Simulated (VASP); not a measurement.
Computed with PBE GGA with D3 dispersion (Becke-Johnson damping), VASP's PBE PAW potentials (set 64) (plane waves; VASP 6.6.1).

VASP ran on this input.

POSCAR:
```
Al slab of MoS2/Al
1
    8.3605740000     0.0000000000     0.0000000000
   -4.1802870000     7.2404690000     0.0000000000
    0.0000000000     0.0000000000    22.0148060000
Al
36
Direct
  0.0000000000   0.0000000000   0.3406800000
  0.2222220000   0.1111110000   0.4468930000
  0.1111110000   0.2222220000   0.5531070000
  0.0000000000   0.0000000000   0.6593200000
  1.0000000000   0.3333330000   0.3406800000
  0.2222220000   0.4444440000   0.4468930000
  0.1111110000   0.5555560000   0.5531070000
  1.0000000000   0.3333330000   0.6593200000
  1.0000000000   0.6666670000   0.3406800000
  0.2222220000   0.7777780000   0.4468930000
  0.1111110000   0.8888890000   0.5531070000
  1.0000000000   0.6666670000   0.6593200000
  0.3333330000   0.0000000000   0.3406800000
  0.5555560000   0.1111110000   0.4468930000
  0.4444440000   0.2222220000   0.5531070000
  0.3333330000   0.0000000000   0.6593200000
  0.3333330000   0.3333330000   0.3406800000
  0.5555560000   0.4444440000   0.4468930000
  0.4444440000   0.5555560000   0.5531070000
  0.3333330000   0.3333330000   0.6593200000
  0.3333330000   0.6666670000   0.3406800000
  0.5555560000   0.7777780000   0.4468930000
  0.4444440000   0.8888890000   0.5531070000
  0.3333330000   0.6666670000   0.6593200000
  0.6666670000   0.0000000000   0.3406800000
  0.8888890000   0.1111110000   0.4468930000
  0.7777780000   0.2222220000   0.5531070000
  0.6666670000   0.0000000000   0.6593200000
  0.6666670000   0.3333330000   0.3406800000
  0.8888890000   0.4444440000   0.4468930000
  0.7777780000   0.5555560000   0.5531070000
  0.6666670000   0.3333330000   0.6593200000
  0.6666670000   0.6666670000   0.3406800000
  0.8888890000   0.7777780000   0.4468930000
  0.7777780000   0.8888890000   0.5531070000
  0.6666670000   0.6666670000   0.6593200000
```

### INCAR
```
! general
SYSTEM =Al slab of MoS2/Al
PREC   =Normal
ENCUT  =350
LREAL  =Auto
LASPH  =.True.
SYMPREC=1E-4

! electronic loop
EDIFF  =1E-5
NELM   =100
NELMIN =4
ALGO   =Normal

! smearing
ISMEAR =1
SIGMA  =0.1

! functional
GGA    =PE
IVDW   =12

! ions
IBRION =2
NSW    =70
ISIF   =2
EDIFFG =-0.03

! output
LWAVE  =.True.
LCHARG =.False.

! other
LDIPOL =.True.
IDIPOL =3
DIPOL  =0.5 0.5 0.5
```

**KPOINTS**
```
Automatic mesh
0
G
4 4 1
```

POTCAR, in this order: Al (PBE.64 set). Program: vasp_std.

The resulting files:

OSZICAR:
```
       N       E                     dE             d eps       ncg     rms          rms(c)
DAV:   1     0.315395813676E+03    0.31540E+03   -0.27899E+04   584   0.795E+02
DAV:   2    -0.106192521253E+03   -0.42159E+03   -0.40095E+03   734   0.163E+02
DAV:   3    -0.132911648686E+03   -0.26719E+02   -0.25596E+02   782   0.397E+01
DAV:   4    -0.134187038188E+03   -0.12754E+01   -0.12669E+01   904   0.927E+00
DAV:   5    -0.134227755735E+03   -0.40718E-01   -0.40700E-01   920   0.174E+00    0.942E+00
DAV:   6    -0.129217541621E+03    0.50102E+01   -0.25006E+01   694   0.931E+00    0.545E+00
DAV:   7    -0.128460947147E+03    0.75659E+00   -0.23579E+00   696   0.467E+00    0.300E+00
DAV:   8    -0.128116016428E+03    0.34493E+00   -0.12873E+00   712   0.224E+00    0.912E-01
DAV:   9    -0.128091742273E+03    0.24274E-01   -0.15469E-01   816   0.104E+00    0.495E-01
DAV:  10    -0.128081417213E+03    0.10325E-01   -0.20162E-02   712   0.439E-01    0.252E-01
DAV:  11    -0.128079933451E+03    0.14838E-02   -0.99837E-03   704   0.239E-01    0.103E-01
DAV:  12    -0.128081034247E+03   -0.11008E-02   -0.93783E-03   736   0.181E-01    0.581E-02
DAV:  13    -0.128082140046E+03   -0.11058E-02   -0.13767E-03   752   0.977E-02    0.298E-02
DAV:  14    -0.128082537975E+03   -0.39793E-03   -0.57097E-04   672   0.504E-02    0.199E-02
DAV:  15    -0.128083260616E+03   -0.72264E-03   -0.39000E-04   728   0.367E-02    0.176E-02
DAV:  16    -0.128083886809E+03   -0.62619E-03   -0.74734E-05   584   0.146E-02    0.104E-02
DAV:  17    -0.128084305777E+03   -0.41897E-03   -0.61801E-05   592   0.134E-02    0.686E-03
DAV:  18    -0.128084883350E+03   -0.57757E-03   -0.12647E-04   512   0.101E-02    0.227E-03
DAV:  19    -0.128084928493E+03   -0.45143E-04   -0.61353E-06   512   0.390E-03    0.137E-03
DAV:  20    -0.128084933007E+03   -0.45141E-05   -0.50283E-07   392   0.221E-03
   1 F= -.13770864E+03 E0= -.13770004E+03  d E =-.137709E+03
       N       E                     dE             d eps       ncg     rms          rms(c)
DAV:   1    -0.128092150620E+03   -0.72221E-02   -0.10773E-01   636   0.899E-01    0.119E-01
DAV:   2    -0.128091560501E+03    0.59012E-03   -0.71018E-03   663   0.255E-01    0.558E-02
DAV:   3    -0.128091526765E+03    0.33736E-04   -0.53744E-04   784   0.644E-02    0.323E-02
DAV:   4    -0.128091523780E+03    0.29844E-05   -0.65574E-05   662   0.221E-02
   2 F= -.13771754E+03 E0= -.13770783E+03  d E =-.890203E-02
       N       E                     dE             d eps       ncg     rms          rms(c)
DAV:   1    -0.128094505749E+03   -0.29790E-02   -0.24406E-01   633   0.133E+00    0.175E-01
DAV:   2    -0.128093132527E+03    0.13732E-02   -0.15281E-02   669   0.374E-01    0.805E-02
DAV:   3    -0.128093058093E+03    0.74434E-04   -0.11991E-03   791   0.942E-02    0.505E-02
DAV:   4    -0.128093054058E+03    0.40345E-05   -0.12408E-04   744   0.312E-02    0.341E-02
DAV:   5    -0.128093054316E+03   -0.25770E-06   -0.14129E-05   412   0.114E-02
   3 F= -.13772245E+03 E0= -.13771136E+03  d E =-.138129E-01
```

OUTCAR:
```
------------------------ aborting loop because EDIFF is reached ----------------------------------------
 Edisp (eV)   -9.62940
  FORCE on cell =-STRESS in cart. coord.  units (eV):
  Direction    XX          YY          ZZ          XY          YZ          ZX
  --------------------------------------------------------------------------------------
  Total      -2.74337    -2.74337    -1.42283     0.00000     0.00000     0.00000
  in kB      -3.29820    -3.29820    -1.71059     0.00000     0.00000     0.00000
  external pressure =       -2.77 kB  Pullay stress =        0.00 kB
  volume of cell :     1332.65
      direct lattice vectors                 reciprocal lattice vectors
     8.360574000  0.000000000  0.000000000     0.119609012  0.069056300  0.000000000
    -4.180287000  7.240469000  0.000000000     0.000000000  0.138112600  0.000000000
     0.000000000  0.000000000 22.014806000     0.000000000  0.000000000  0.045423975
 POSITION                                       TOTAL-FORCE (eV/Angst)
 -----------------------------------------------------------------------------------
     -0.00000      0.00000      7.49757         0.000000     -0.000000      0.015674
      1.39343      0.80450      9.85162         0.000000     -0.000000      0.002213
      0.00000      1.60899     12.16318        -0.000000      0.000000     -0.002213
      0.00000      0.00000     14.51724        -0.000000      0.000000     -0.015674
     -1.39343      2.41349      7.49757         0.000000     -0.000000      0.015674
      0.00000      3.21798      9.85162         0.000000     -0.000000      0.002213
     -1.39343      4.02249     12.16318         0.000000      0.000000     -0.002213
     -1.39343      2.41349     14.51724        -0.000000      0.000000     -0.015674
     -2.78686      4.82698      7.49757         0.000000     -0.000000      0.015674
     -1.39343      5.63148      9.85162        -0.000000     -0.000000      0.002213
     -2.78686      6.43597     12.16318        -0.000000      0.000000     -0.002213
     -2.78686      4.82698     14.51724        -0.000000      0.000000     -0.015674
      2.78686      0.00000      7.49757         0.000000     -0.000000      0.015674
      4.18029      0.80450      9.85162         0.000000     -0.000000      0.002213
      2.78686      1.60899     12.16318         0.000000      0.000000     -0.002213
      2.78686      0.00000     14.51724        -0.000000     -0.000000     -0.015674
      1.39343      2.41349      7.49757         0.000000     -0.000000      0.015674
      2.78686      3.21798      9.85162         0.000000     -0.000000      0.002213
      1.39342      4.02249     12.16318         0.000000     -0.000000     -0.002213
      1.39343      2.41349     14.51724        -0.000000      0.000000     -0.015674
     -0.00000      4.82698      7.49757         0.000000      0.000000      0.015674
      1.39343      5.63148      9.85162         0.000000     -0.000000      0.002213
     -0.00000      6.43597     12.16318         0.000000      0.000000     -0.002213
     -0.00000      4.82698     14.51724        -0.000000     -0.000000     -0.015674
      5.57372      0.00000      7.49757         0.000000     -0.000000      0.015674
      6.96715      0.80450      9.85162         0.000000     -0.000000      0.002213
      5.57372      1.60899     12.16318        -0.000000      0.000000     -0.002213
      5.57372      0.00000     14.51724        -0.000000     -0.000000     -0.015674
      4.18029      2.41349      7.49757         0.000000     -0.000000      0.015674
      5.57372      3.21798      9.85162         0.000000     -0.000000      0.002213
      4.18029      4.02249     12.16318        -0.000000      0.000000     -0.002213
      4.18029      2.41349     14.51724        -0.000000      0.000000     -0.015674
      2.78686      4.82698      7.49757         0.000000      0.000000      0.015674
      4.18029      5.63148      9.85162        -0.000000     -0.000000      0.002213
      2.78686      6.43597     12.16318         0.000000      0.000000     -0.002213
      2.78686      4.82698     14.51724        -0.000000     -0.000000     -0.015674
 -----------------------------------------------------------------------------------
    total drift:                               -0.000000      0.000000      0.000000
  FREE ENERGIE OF THE ION-ELECTRON SYSTEM (eV)
  ---------------------------------------------------
  free  energy   TOTEN  =      -137.7224549797 eV

  energy  without entropy=     -137.6891695408  energy(sigma->0) =     -137.71135983

 reached required accuracy - stopping structural energy minimisation
```
(Selected blocks of OUTCAR.)

File CONTCAR:
```
Al slab of MoS2/Al
   1.00000000000000
     8.3605739999999997    0.0000000000000000    0.0000000000000000
    -4.1802869999999999    7.2404690000000000    0.0000000000000000
     0.0000000000000000    0.0000000000000000   22.0148060000000001
  Al
    36
Direct
     0.0000000000000000    0.0000000000000000    0.3405694167504750
     0.2222220000000021    0.1111110000000011    0.4474998568829457
     0.1111110000000011    0.2222220000000021    0.5525001431170543
     0.0000000000000000    0.0000000000000000    0.6594305832495250
     0.0000000000000000    0.3333330000000032    0.3405694167504750
     0.2222220000000021    0.4444439999999972    0.4474998568829457
     0.1111110000000011    0.5555560000000028    0.5525001431170543
     0.0000000000000000    0.3333330000000032    0.6594305832495250
     0.0000000000000000    0.6666669999999968    0.3405694167504750
     0.2222220000000021    0.7777779999999979    0.4474998568829457
     0.1111110000000011    0.8888889999999989    0.5525001431170543
     0.0000000000000000    0.6666669999999968    0.6594305832495250
     0.3333330000000032    0.0000000000000000    0.3405694167504750
     0.5555560000000028    0.1111110000000011    0.4474998568829457
     0.4444439999999972    0.2222220000000021    0.5525001431170543
     0.3333330000000032    0.0000000000000000    0.6594305832495250
     0.3333330000000032    0.3333330000000032    0.3405694167504750
     0.5555560000000028    0.4444439999999972    0.4474998568829457
     0.4444439999999972    0.5555560000000028    0.5525001431170543
     0.3333330000000032    0.3333330000000032    0.6594305832495250
     0.3333330000000032    0.6666669999999968    0.3405694167504750
     0.5555560000000028    0.7777779999999979    0.4474998568829457
     0.4444439999999972    0.8888889999999989    0.5525001431170543
     0.3333330000000032    0.6666669999999968    0.6594305832495250
     0.6666669999999968    0.0000000000000000    0.3405694167504750
     0.8888889999999989    0.1111110000000011    0.4474998568829457
     0.7777779999999979    0.2222220000000021    0.5525001431170543
     0.6666669999999968    0.0000000000000000    0.6594305832495250
     0.6666669999999968    0.3333330000000032    0.3405694167504750
     0.8888889999999989    0.4444439999999972    0.4474998568829457
     0.7777779999999979    0.5555560000000028    0.5525001431170543
     0.6666669999999968    0.3333330000000032    0.6594305832495250
     0.6666669999999968    0.6666669999999968    0.3405694167504750
     0.8888889999999989    0.7777779999999979    0.4474998568829457
     0.7777779999999979    0.8888889999999989    0.5525001431170543
     0.6666669999999968    0.6666669999999968    0.6594305832495250
```

OUTCAR:
```
 val. band max:        1.1991747281   @ k =   0.2500   0.0000   0.0000

 cond. band min:       1.2552413146   @ k =   0.2500   0.0000   0.0000


 Fermi energy:         1.2538594041

 k-point     1 :       0.0000    0.0000    0.0000
  band No.  band energies     occupation
      1      -9.7778      2.00000
      2      -8.7051      2.00000
      3      -7.1175      2.00000
      4      -6.9897      2.00000
      5      -6.9897      2.00000
      6      -6.9896      2.00000
      7      -6.9896      2.00000
      8      -6.9896      2.00000
      9      -6.9896      2.00000
     10      -5.9333      2.00000
     11      -5.9333      2.00000
     12      -5.9332      2.00000
     13      -5.9332      2.00000
     14      -5.9332      2.00000
     15      -5.9332      2.00000
     16      -4.8892      2.00000
     17      -4.3727      2.00000
     18      -4.3727      2.00000
     19      -4.3727      2.00000
     20      -4.3726      2.00000
     21      -4.3726      2.00000
     22      -4.3726      2.00000
     23      -2.3645      2.00000
     24      -2.1874      2.00000
     25      -2.1874      2.00000
     26      -2.1874      2.00000
     27      -2.1874      2.00000
     28      -2.1874      2.00000
     29      -2.1873      2.00000
     30      -1.6987      2.00000
     31      -1.6987      2.00000
     32      -1.5747      2.00000
     33      -1.5747      2.00000
     34      -1.5747      2.00000
     35      -1.5747      2.00000
     36      -0.7152      2.00000
     37      -0.7152      2.00000
     38      -0.7152      2.00000
     39      -0.7152      2.00000
     40      -0.4781      2.00000
     41      -0.4781      2.00000
     42       0.2153      2.00000
     43       0.2153      2.00000
     44       0.2153      2.00000
     45       0.2153      2.00000
     46       0.2154      2.00000
     47       0.2154      2.00000
     48       0.5375      2.00000
     49       0.6823      2.00000
     50       0.6823      2.00000
     51       0.6823      2.00000
...
```

The cell is a thin slab with vacuum, built from Al (fcc) and strained: its in-plane lattice is compressed to fit MoS2, with neighbours in a layer 2.79 Å apart, closer than in bulk Al. The cell was held fixed and only the atoms relaxed, so this isn't the slab at Al's own lattice constant.
